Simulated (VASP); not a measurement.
OSZICAR of a VASP run on MgI₂ (1T layered):

File OSZICAR:
```
       N       E                     dE             d eps       ncg     rms          rms(c)
DAV:   1     0.788933626733E+02    0.78893E+02   -0.65100E+03   848   0.110E+03
DAV:   2    -0.144855325598E+01   -0.80342E+02   -0.73701E+02  1180   0.166E+02
DAV:   3    -0.602736417820E+01   -0.45788E+01   -0.45596E+01  1036   0.467E+01
DAV:   4    -0.608956363351E+01   -0.62199E-01   -0.62158E-01  1020   0.661E+00
DAV:   5    -0.609084346918E+01   -0.12798E-02   -0.12798E-02  1040   0.930E-01    0.118E+01
DAV:   6    -0.591608409737E+01    0.17476E+00   -0.20150E-01   912   0.323E+00    0.670E+00
DAV:   7    -0.587377424126E+01    0.42310E-01   -0.16464E-01   960   0.268E+00    0.126E+00
DAV:   8    -0.587259285537E+01    0.11814E-02   -0.13853E-02   916   0.924E-01    0.344E-01
DAV:   9    -0.587218373053E+01    0.40912E-03   -0.13238E-03   988   0.253E-01    0.128E-01
DAV:  10    -0.587208762754E+01    0.96103E-04   -0.52165E-04   956   0.147E-01    0.469E-02
DAV:  11    -0.587208524686E+01    0.23807E-05   -0.32112E-05   992   0.435E-02    0.262E-02
DAV:  12    -0.587208579353E+01   -0.54667E-06   -0.95514E-06   928   0.188E-02
   1 F= 0.10274158E+02 E0= 0.10274158E+02  d E =0.102742E+02
```

### Question
Which electronic solver shows in the log?

### Answer
It is blocked Davidson (ALGO = Normal, or the opening steps of other solvers). The INCAR had ALGO = Normal.

### Question
Can the final energy be trusted as converged?

### Answer
The calculation finished and met its thresholds. It stopped with EDIFF = 1E-6, NELM = 100, NSW = 40 and EDIFFG = -0.02 after 1 ionic step (LDA (Ceperley-Alder, Perdew-Zunger), plane waves, VASP's LDA PAW potentials (set 64)).

The compound is MgI2 in the 1T layered structure. This run relaxes it under an external pressure of 45 GPa, so F in the last line is the enthalpy: it adds the pV term to the electronic energy of -5.872 eV.
